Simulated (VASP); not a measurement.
All values below come from r2SCAN meta-GGA, VASP's PBE PAW potentials (set 64) (plane waves; VASP).

VASP ran on this input.

**INCAR**
```
LMIXTAU  =  .True.
NSW  =  60
LCHARG  =  .False.
SYSTEM  =  MnSb
LWAVE  =  .False.
IBRION  =  2
LMAXMIX  =  4   ! l cut-off of mixed one-centre charges
SIGMA  =  0.1   ! width (eV)
EDIFF  =  1E-6
EDIFFG  =  -0.02   ! ionic stop
LASPH  =  .True.   ! aspherical one-centre terms
METAGGA  =  R2SCAN
ALGO  =  Normal
ISPIN  =  2
ISIF  =  3   ! ions, shape and volume
LREAL  =  .False.   ! projection in real space or not
LORBIT  =  10
ENCUT  =  400   ! plane-wave cut-off (eV)
PREC  =  Accurate
ISMEAR  =  1
NELM  =  100   ! most electronic steps
MAGMOM  =  2*4.0 2*0.0
```

**POSCAR**
```
MnSb
1
    4.0049048980     0.0000000000    -0.0000000000
   -2.0024524490     3.4683494371     0.0000000000
    0.0000000000    -0.0000000000     5.4217637226
Mn Sb
2 2
Direct
  0.0000000000   0.0000000000   0.0000000000
  0.0000000000   0.0000000000   0.5000000000
  0.3333330000   0.6666670000   0.2500000000
  0.6666670000   0.3333330000   0.7500000000
```

File KPOINTS:
```
K-points
0
Gamma
  8 8 5
0 0 0
```

POTCAR, in this order: Mn_pv Sb (PBE.64 set). Program: vasp_std.

Output

OSZICAR:
```
...
DAV:  18    -0.819472794446E+02   -0.71234E-05   -0.23939E-06  2446   0.120E-02    0.778E-03
DAV:  19    -0.819472865251E+02   -0.70806E-05   -0.65436E-07  1672   0.519E-03    0.442E-03
DAV:  20    -0.819472902532E+02   -0.37281E-05   -0.74054E-07  1612   0.646E-03    0.143E-03
DAV:  21    -0.819472937004E+02   -0.34472E-05   -0.20046E-07  1584   0.288E-03    0.800E-04
DAV:  22    -0.819472935161E+02    0.18435E-06   -0.28317E-08  1584   0.132E-03
   2 F= -.81947294E+02 E0= -.81946750E+02  d E =-.277246E+00  mag=     7.4667
       N       E                     dE             d eps       ncg     rms          rms(c)
DAV:   1    -0.823852688353E+02   -0.43798E+00   -0.58064E+00  3348   0.287E+01    0.642E+00
DAV:   2    -0.821107064007E+02    0.27456E+00   -0.28502E+00  3386   0.204E+01    0.653E+00
DAV:   3    -0.819722563312E+02    0.13845E+00   -0.37973E-01  3388   0.788E+00    0.109E+00
DAV:   4    -0.819662193087E+02    0.60370E-02   -0.44961E-02  3542   0.127E+00    0.624E-01
DAV:   5    -0.819622408605E+02    0.39784E-02   -0.20280E-02  3334   0.132E+00    0.305E-01
DAV:   6    -0.819622375804E+02    0.32802E-05   -0.10996E-03  3222   0.287E-01    0.152E-01
DAV:   7    -0.819620895683E+02    0.14801E-03   -0.24803E-04  3344   0.114E-01    0.467E-02
DAV:   8    -0.819620586758E+02    0.30892E-04   -0.36674E-05  3190   0.454E-02    0.161E-02
DAV:   9    -0.819620408031E+02    0.17873E-04   -0.63851E-06  3518   0.217E-02    0.651E-03
DAV:  10    -0.819620370441E+02    0.37589E-05   -0.17533E-06  2424   0.945E-03    0.362E-03
DAV:  11    -0.819620288879E+02    0.81562E-05   -0.30208E-07  1590   0.419E-03    0.148E-03
DAV:  12    -0.819620292130E+02   -0.32502E-06   -0.68083E-08  1584   0.238E-03
   3 F= -.81962029E+02 E0= -.81961826E+02  d E =-.291982E+00  mag=     7.2887
       N       E                     dE             d eps       ncg     rms          rms(c)
DAV:   1    -0.819940903808E+02   -0.32061E-01   -0.41228E-01  3338   0.772E+00    0.173E+00
DAV:   2    -0.819757944419E+02    0.18296E-01   -0.22391E-01  3404   0.582E+00    0.188E+00
DAV:   3    -0.819642064286E+02    0.11588E-01   -0.29337E-02  3434   0.219E+00    0.265E-01
DAV:   4    -0.819634500275E+02    0.75640E-03   -0.33244E-03  3548   0.417E-01    0.166E-01
DAV:   5    -0.819632046489E+02    0.24538E-03   -0.13762E-03  3328   0.309E-01    0.641E-02
DAV:   6    -0.819631784378E+02    0.26211E-04   -0.47482E-05  3202   0.486E-02    0.388E-02
DAV:   7    -0.819631598061E+02    0.18632E-04   -0.16829E-05  3324   0.301E-02    0.172E-02
DAV:   8    -0.819631355105E+02    0.24296E-04   -0.31568E-06  2968   0.146E-02    0.334E-03
DAV:   9    -0.819631295555E+02    0.59550E-05   -0.47914E-07  1632   0.651E-03    0.150E-03
DAV:  10    -0.819631288165E+02    0.73907E-06   -0.14665E-07  1580   0.251E-03
   4 F= -.81963129E+02 E0= -.81963058E+02  d E =-.293082E+00  mag=     7.2608
       N       E                     dE             d eps       ncg     rms          rms(c)
DAV:   1    -0.819670831281E+02   -0.39536E-02   -0.52418E-02  3330   0.276E+00    0.619E-01
DAV:   2    -0.819647406201E+02    0.23425E-02   -0.29076E-02  3396   0.211E+00    0.683E-01
DAV:   3    -0.819633237464E+02    0.14169E-02   -0.38417E-03  3426   0.790E-01    0.933E-02
DAV:   4    -0.819631963747E+02    0.12737E-03   -0.43115E-04  3572   0.155E-01    0.593E-02
DAV:   5    -0.819631771316E+02    0.19243E-04   -0.17145E-04  3310   0.105E-01    0.213E-02
DAV:   6    -0.819631669338E+02    0.10198E-04   -0.56382E-06  3218   0.158E-02    0.137E-02
DAV:   7    -0.819631616828E+02    0.52511E-05   -0.22678E-06  2926   0.112E-02    0.589E-03
DAV:   8    -0.819631518609E+02    0.98218E-05   -0.41358E-07  1592   0.523E-03    0.110E-03
DAV:   9    -0.819631497775E+02    0.20834E-05   -0.69232E-08  1568   0.253E-03    0.513E-04
DAV:  10    -0.819631497710E+02    0.64701E-08   -0.23387E-08  1566   0.114E-03
   5 F= -.81963150E+02 E0= -.81963121E+02  d E =-.293103E+00  mag=     7.2527
       N       E                     dE             d eps       ncg     rms          rms(c)
DAV:   1    -0.819774908363E+02   -0.14341E-01   -0.41482E-01  3212   0.483E+00    0.801E-01
DAV:   2    -0.819680425449E+02    0.94483E-02   -0.17264E-02  3440   0.124E+00    0.464E-01
DAV:   3    -0.819671690776E+02    0.87347E-03   -0.56808E-03  3310   0.885E-01    0.359E-01
DAV:   4    -0.819662496356E+02    0.91944E-03   -0.14490E-03  3730   0.328E-01    0.119E-01
DAV:   5    -0.819663052912E+02   -0.55656E-04   -0.19809E-04  3514   0.102E-01    0.540E-02
DAV:   6    -0.819663709966E+02   -0.65705E-04   -0.26697E-05  3486   0.469E-02    0.301E-02
DAV:   7    -0.819663925830E+02   -0.21586E-04   -0.13702E-05  3244   0.324E-02    0.935E-03
DAV:   8    -0.819663994708E+02   -0.68878E-05   -0.90465E-07  1878   0.677E-03    0.328E-03
DAV:   9    -0.819664018159E+02   -0.23451E-05   -0.26988E-07  1570   0.397E-03    0.149E-03
DAV:  10    -0.819664013859E+02    0.43006E-06   -0.91070E-08  1566   0.235E-03
   6 F= -.81966401E+02 E0= -.81966397E+02  d E =-.325161E-02  mag=     7.2535
       N       E                     dE             d eps       ncg     rms          rms(c)
DAV:   1    -0.819860324085E+02   -0.19631E-01   -0.67114E-01  3210   0.616E+00    0.102E+00
DAV:   2    -0.819706261664E+02    0.15406E-01   -0.27958E-02  3436   0.159E+00    0.590E-01
DAV:   3    -0.819691806212E+02    0.14455E-02   -0.90330E-03  3306   0.111E+00    0.454E-01
DAV:   4    -0.819678177014E+02    0.13629E-02   -0.22774E-03  3704   0.411E-01    0.149E-01
DAV:   5    -0.819678842258E+02   -0.66524E-04   -0.31169E-04  3540   0.128E-01    0.696E-02
DAV:   6    -0.819679648085E+02   -0.80583E-04   -0.44533E-05  3470   0.604E-02    0.386E-02
DAV:   7    -0.819679936304E+02   -0.28822E-04   -0.23193E-05  3262   0.413E-02    0.122E-02
DAV:   8    -0.819680027006E+02   -0.90702E-05   -0.15238E-06  2444   0.865E-03    0.441E-03
DAV:   9    -0.819680054668E+02   -0.27662E-05   -0.37449E-07  1578   0.494E-03    0.200E-03
DAV:  10    -0.819680048859E+02    0.58091E-06   -0.13197E-07  1568   0.299E-03
   7 F= -.81968005E+02 E0= -.81968000E+02  d E =-.485511E-02  mag=     7.2616
       N       E                     dE             d eps       ncg     rms          rms(c)
DAV:   1    -0.819681282350E+02   -0.12277E-03   -0.42836E-03  3216   0.492E-01    0.818E-02
DAV:   2    -0.819680513737E+02    0.76861E-04   -0.18192E-04  3452   0.131E-01    0.481E-02
DAV:   3    -0.819680351246E+02    0.16249E-04   -0.57874E-05  3318   0.895E-02    0.373E-02
DAV:   4    -0.819680024222E+02    0.32702E-04   -0.14684E-05  3754   0.323E-02    0.117E-02
DAV:   5    -0.819680062799E+02   -0.38577E-05   -0.21379E-06  2580   0.111E-02    0.558E-03
DAV:   6    -0.819680122994E+02   -0.60195E-05   -0.31897E-07  1572   0.598E-03    0.314E-03
DAV:   7    -0.819680144333E+02   -0.21339E-05   -0.19481E-07  1566   0.408E-03    0.107E-03
DAV:   8    -0.819680149051E+02   -0.47184E-06   -0.36362E-08  1566   0.162E-03
   8 F= -.81968015E+02 E0= -.81968006E+02  d E =-.486513E-02  mag=     7.2625
       N       E                     dE             d eps       ncg     rms          rms(c)
DAV:   1    -0.819777703244E+02   -0.97559E-02   -0.12961E-01  3308   0.434E+00    0.972E-01
DAV:   2    -0.819724333550E+02    0.53370E-02   -0.69638E-02  3384   0.328E+00    0.106E+00
DAV:   3    -0.819683567768E+02    0.40766E-02   -0.88797E-03  3402   0.119E+00    0.142E-01
DAV:   4    -0.819681749364E+02    0.18184E-03   -0.11200E-03  3592   0.252E-01    0.935E-02
DAV:   5    -0.819680382298E+02    0.13671E-03   -0.43740E-04  3290   0.167E-01    0.342E-02
DAV:   6    -0.819680548572E+02   -0.16627E-04   -0.14656E-05  3230   0.254E-02    0.229E-02
DAV:   7    -0.819680624121E+02   -0.75549E-05   -0.52150E-06  3310   0.163E-02    0.104E-02
DAV:   8    -0.819680814923E+02   -0.19080E-04   -0.93564E-07  1790   0.767E-03    0.168E-03
DAV:   9    -0.819680848073E+02   -0.33150E-05   -0.14645E-07  1562   0.350E-03    0.990E-04
DAV:  10    -0.819680851527E+02   -0.34542E-06   -0.47030E-08  1560   0.165E-03
   9 F= -.81968085E+02 E0= -.81967935E+02  d E =-.702476E-04  mag=     7.2823
```

OUTCAR:
```
------------------------ aborting loop because EDIFF is reached ----------------------------------------
  FORCE on cell =-STRESS in cart. coord.  units (eV):
  Direction    XX          YY          ZZ          XY          YZ          ZX
  --------------------------------------------------------------------------------------
  Total       -0.0252336     -0.0252336     -0.0065556      0.0000000      0.0000000      0.0000000
  in kB       -0.4736226     -0.4736226     -0.1230462      0.0000000      0.0000000      0.0000000
  external PRESSURE =      -0.3567638 kB  Pullay stress =       0.0000000 kB
  volume of cell :       85.36
      direct lattice vectors                 reciprocal lattice vectors
     4.139670072  0.000000000 -0.000000000     0.241565145  0.139467699  0.000000000
    -2.069835036  3.585059507 -0.000000000    -0.000000000  0.278935398  0.000000000
     0.000000000 -0.000000000  5.751689393    -0.000000000  0.000000000  0.173861962
 POSITION                                       TOTAL-FORCE (eV/Angst)
 -----------------------------------------------------------------------------------
     -0.00000      0.00000      0.00000         0.000000      0.000000      0.000000
     -0.00000     -0.00000      2.87584         0.000000      0.000000      0.000000
     -0.00000      2.39004      1.43792        -0.000000      0.000000      0.000000
      2.06984      1.19502      4.31377         0.000000     -0.000000      0.000000
 -----------------------------------------------------------------------------------
    total drift:                               -0.000000      0.000000      0.000000
  FREE ENERGIE OF THE ION-ELECTRON SYSTEM (eV)
  ---------------------------------------------------
  free  energy   TOTEN  =       -81.9680851527 eV

  energy  without entropy=      -81.9676356781  energy(sigma->0) =      -81.96793533

 total charge

# of ion       s       p       d       tot
------------------------------------------
    1        0.296   6.225   4.978  11.499
    2        0.296   6.225   4.978  11.499
    3        1.127   1.315   0.040   2.483
    4        1.127   1.315   0.040   2.483
--------------------------------------------------
tot          2.846  15.081  10.037  27.963

 magnetization (x)

# of ion       s       p       d       tot
------------------------------------------
    1        0.043   0.032   3.710   3.785
    2        0.043   0.032   3.710   3.785
    3        0.012  -0.203   0.004  -0.186
    4        0.012  -0.203   0.004  -0.186
--------------------------------------------------
tot          0.111  -0.342   7.428   7.197

 reached required accuracy - stopping structural energy minimisation
```
(Selected blocks of OUTCAR.)

File CONTCAR:
```
MnSb
   1.00000000000000
     4.1396700722104560    0.0000000000000000   -0.0000000000000000
    -2.0698350361052280    3.5850595070641518   -0.0000000000000000
     0.0000000000000000   -0.0000000000000000    5.7516893928435939
  Mn              Sb
     2     2
Direct
     0.0000000000000000    0.0000000000000000    0.0000000000000000
     0.0000000000000000    0.0000000000000000    0.5000000000000000
     0.3333330000000032    0.6666669999999968    0.2500000000000000
     0.6666669999999968    0.3333330000000032    0.7500000000000000
```

### OUTCAR
```
 val. band max:        7.9054121750   @ k =   0.2500   0.1250   0.2000

 cond. band min:       7.9289893171   @ k =   0.2500  -0.0000   0.0000


 Fermi energy:         7.9212709674

 spin component 1

 k-point     1 :       0.0000    0.0000    0.0000
  band No.  band energies     occupation
      1     -44.8480      1.00000
      2     -44.8480      1.00000
      3     -44.8406      1.00000
      4     -44.8406      1.00000
      5     -44.6946      1.00000
      6     -44.6109      1.00000
      7      -4.2458      1.00000
      8      -0.9814      1.00000
      9       1.7602      1.00000
     10       3.2497      1.00000
     11       3.2499      1.00000
     12       3.6684      1.00000
     13       4.0336      1.00000
     14       4.0337      1.00000
     15       4.3561      1.00000
     16       4.3564      1.00000
     17       5.0613      1.00000
     18       5.0614      1.00000
     19       6.4546      1.00000
     20       8.2671     -0.00001
     21       8.2671     -0.00001
     22       9.8825     -0.00000
     23       9.8825     -0.00000
     24      10.6526      0.00000
     25      11.0264      0.00000
     26      12.3371      0.00000

 k-point     2 :       0.1250   -0.0000    0.0000
  band No.  band energies     occupation
      1     -44.8483      1.00000
      2     -44.8481      1.00000
      3     -44.8405      1.00000
      4     -44.8404      1.00000
      5     -44.6945      1.00000
      6     -44.6109      1.00000
      7      -4.0702      1.00000
      8      -0.9933      1.00000
      9       1.9613      1.00000
     10       3.2982      1.00000
     11       3.3095      1.00000
     12       3.6396      1.00000
     13       3.9723      1.00000
     14       4.0012      1.00000
     15       4.2848      1.00000
     16       4.3923      1.00000
     17       5.0334      1.00000
     18       5.0606      1.00000
     19       6.4151      1.00000
     20       6.9646      1.00000
...
```

Energy and stress use the plane-wave basis of the starting cell. The moments were started parallel, and other spin orders were not tried in this run. Unless said otherwise, spin-orbit coupling is left out, though it shifts the bands of the heavy elements here.

The structure was generated: MnSb was put into the NiAs type type (P6_3/mmc), which need not be its known phase. This run relaxes it. Symmetry was kept, so distortions that lower it aren't found. The start is the result of an earlier pass.
